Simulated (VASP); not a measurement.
These are PBE GGA, VASP's PBE PAW potentials (set 64) (plane waves; VASP 6.6.1) values and carry that method's errors.

VASP ran on this input.

KPOINTS:
```
Automatic mesh
0
Gamma
12 12 12
0 0 0
```

**POSCAR**
```
BN
1
    0.0000000000     1.8127176363     1.8127176363
    1.8670991653     0.0000000000     1.8127176363
    1.8670991653     1.8127176363     0.0000000000
B N
1 1
Direct
  0.0000000000   0.0000000000   0.0000000000
  0.2500000000   0.2500000000   0.2500000000
```

### INCAR
```
SYSTEM=BN
LWAVE=.False.
GGA=PE   # PBE
NELM=100   # most electronic steps
SIGMA=0.05   # width (eV)
LREAL=.False.   # projection in real space or not
EDIFF=1E-7   # SCF stop (eV)
LCHARG=.False.
ISIF=2   # forces and stress, cell fixed
ISMEAR=0   # Gaussian
LASPH=.True.   # aspherical one-centre terms
ALGO=Normal   # blocked Davidson
PREC=Accurate
ENCUT=600
```

POTCAR, in this order: B N (PBE.64 set). Program: vasp_std.

What VASP printed:

### OSZICAR
```
       N       E                     dE             d eps       ncg     rms          rms(c)
DAV:   1     0.145017728268E+02    0.14502E+02   -0.56610E+03  2624   0.112E+03
DAV:   2    -0.180637469542E+02   -0.32566E+02   -0.31475E+02  3624   0.203E+02
DAV:   3    -0.183380784869E+02   -0.27433E+00   -0.27433E+00  3064   0.220E+01
DAV:   4    -0.183383908699E+02   -0.31238E-03   -0.31238E-03  3752   0.669E-01
DAV:   5    -0.183383909577E+02   -0.87706E-07   -0.87706E-07  2880   0.877E-03    0.647E+00
DAV:   6    -0.175041478489E+02    0.83424E+00   -0.35047E+00  3608   0.142E+01    0.314E+00
DAV:   7    -0.174426389263E+02    0.61509E-01   -0.75517E-02  3408   0.281E+00    0.184E+00
DAV:   8    -0.174292495293E+02    0.13389E-01   -0.39705E-02  3216   0.182E+00    0.172E-01
DAV:   9    -0.174294432743E+02   -0.19374E-03   -0.60198E-04  2776   0.261E-01    0.722E-02
DAV:  10    -0.174295233490E+02   -0.80075E-04   -0.14355E-04  3768   0.127E-01    0.151E-02
DAV:  11    -0.174295284475E+02   -0.50986E-05   -0.86000E-06  3064   0.292E-02    0.692E-03
DAV:  12    -0.174295284404E+02    0.71171E-08   -0.15606E-06  3296   0.108E-02    0.467E-04
DAV:  13    -0.174295284591E+02   -0.18681E-07   -0.29384E-08  1336   0.198E-03
   1 F= -.17429528E+02 E0= -.17429528E+02  d E =-.380129E-18
```

### OUTCAR
```
------------------------ aborting loop because EDIFF is reached ----------------------------------------
  FORCE on cell =-STRESS in cart. coord.  units (eV):
  Direction    XX          YY          ZZ          XY          YZ          ZX
  --------------------------------------------------------------------------------------
  Total       -1.7534596     -0.3552873     -0.3552873      0.0000000      0.0000000      0.0000000
  in kB     -228.9542145    -46.3908717    -46.3908717      0.0000000      0.0000000      0.0000000
  external PRESSURE =    -107.2453193 kB  Pullay stress =       0.0000000 kB
  volume of cell :       12.27
      direct lattice vectors                 reciprocal lattice vectors
     0.000000000  1.812717636  1.812717636    -0.267795096  0.275828949  0.275828949
     1.867099165  0.000000000  1.812717636     0.267795096 -0.275828949  0.275828949
     1.867099165  1.812717636  0.000000000     0.267795096  0.275828949 -0.275828949
  FREE ENERGIE OF THE ION-ELECTRON SYSTEM (eV)
  ---------------------------------------------------
  free  energy   TOTEN  =       -17.4295284591 eV

  energy  without entropy=      -17.4295284591  energy(sigma->0) =      -17.42952846
```
(Selected blocks of OUTCAR.)

OUTCAR:
```
 val. band max:        7.0406241632   @ k =   0.0000   0.0000   0.0000

 cond. band min:      11.2005434258   @ k =   0.5000   0.5000   0.0000


 Fermi energy:         7.3238382304

 k-point     1 :       0.0000    0.0000    0.0000
  band No.  band energies     occupation
      1     -12.8617      2.00000
      2       6.7421      2.00000
      3       7.0406      2.00000
      4       7.0406      2.00000
      5      15.5168      0.00000
      6      15.5168      0.00000
      7      15.7252      0.00000
      8      16.6690      0.00000

 k-point     2 :       0.0833    0.0000    0.0000
  band No.  band energies     occupation
      1     -12.6978      2.00000
      2       6.0268      2.00000
      3       6.6831      2.00000
      4       6.8783      2.00000
      5      15.6463      0.00000
      6      15.7836      0.00000
      7      15.9923      0.00000
      8      17.2757      0.00000

 k-point     3 :       0.1667    0.0000    0.0000
  band No.  band energies     occupation
      1     -12.2127      2.00000
      2       4.0050      2.00000
      3       6.2137      2.00000
      4       6.4829      2.00000
      5      15.8635      0.00000
      6      16.4187      0.00000
      7      16.5737      0.00000
      8      18.6511      0.00000

 k-point     4 :       0.2500    0.0000    0.0000
  band No.  band energies     occupation
      1     -11.4309      2.00000
      2       1.6130      2.00000
      3       5.6899      2.00000
      4       6.0258      2.00000
      5      16.0703      0.00000
      6      17.0645      0.00000
      7      17.1305      0.00000
      8      20.0190      0.00000

 k-point     5 :       0.3333    0.0000    0.0000
  band No.  band energies     occupation
      1     -10.4167      2.00000
      2      -0.6999      2.00000
      3       5.2427      2.00000
      4       5.6364      2.00000
      5      16.2275      0.00000
      6      17.4343      0.00000
      7      17.4486      0.00000
...
```

The compound is BN in the zinc blende structure. This cell was strained or had an atom moved on purpose.
